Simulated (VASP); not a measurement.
OSZICAR of a VASP run on BaZrO3 (cubic perovskite):

**OSZICAR**
```
       N       E                     dE             d eps       ncg     rms          rms(c)
DAV:   1     0.365447990079E+03    0.36545E+03   -0.25025E+04   960   0.191E+03
DAV:   2    -0.275137951544E+02   -0.39296E+03   -0.38617E+03  1256   0.429E+02
DAV:   3    -0.490832341388E+02   -0.21569E+02   -0.21548E+02  1608   0.993E+01
DAV:   4    -0.494862400689E+02   -0.40301E+00   -0.40293E+00  1280   0.115E+01
DAV:   5    -0.494952655221E+02   -0.90255E-02   -0.90250E-02  1432   0.126E+00    0.416E+01
DAV:   6    -0.428455657794E+02    0.66497E+01   -0.38504E+01  1184   0.445E+01    0.198E+01
DAV:   7    -0.428572612202E+02   -0.11695E-01   -0.26349E+00  1400   0.101E+01    0.106E+01
DAV:   8    -0.428409668878E+02    0.16294E-01   -0.19073E-01  1232   0.378E+00    0.705E-01
DAV:   9    -0.428374137614E+02    0.35531E-02   -0.52622E-02  1232   0.133E+00    0.386E-01
DAV:  10    -0.428376565914E+02   -0.24283E-03   -0.98578E-03  1352   0.922E-01    0.173E-01
DAV:  11    -0.428375162981E+02    0.14029E-03   -0.92590E-04  1208   0.282E-01    0.239E-02
DAV:  12    -0.428375199868E+02   -0.36888E-05   -0.54001E-05  1376   0.592E-02    0.165E-02
DAV:  13    -0.428375207390E+02   -0.75221E-06   -0.45677E-06  1032   0.131E-02
   1 F= -.30822779E+02 E0= -.30822779E+02  d E =-.308228E+02
```

Question: Which electronic solver shows in the log?

Answer: It is blocked Davidson (ALGO = Normal, or the opening steps of other solvers). The INCAR had ALGO = Normal.

Question: Can the final energy be trusted as converged?

Answer: The run converged. It stopped with EDIFF = 1E-6, NELM = 100, NSW = 40 and EDIFFG = -0.02 after 1 ionic step (PBEsol GGA, plane waves, VASP's PBE PAW potentials (set 64)).

The compound is BaZrO3 in the cubic perovskite structure. This run is itself a relaxation under an external pressure of 30 GPa, so F in the last line is the enthalpy E + PV (-30.82 eV), while the energy is that of the last DAV line (-42.84 eV).
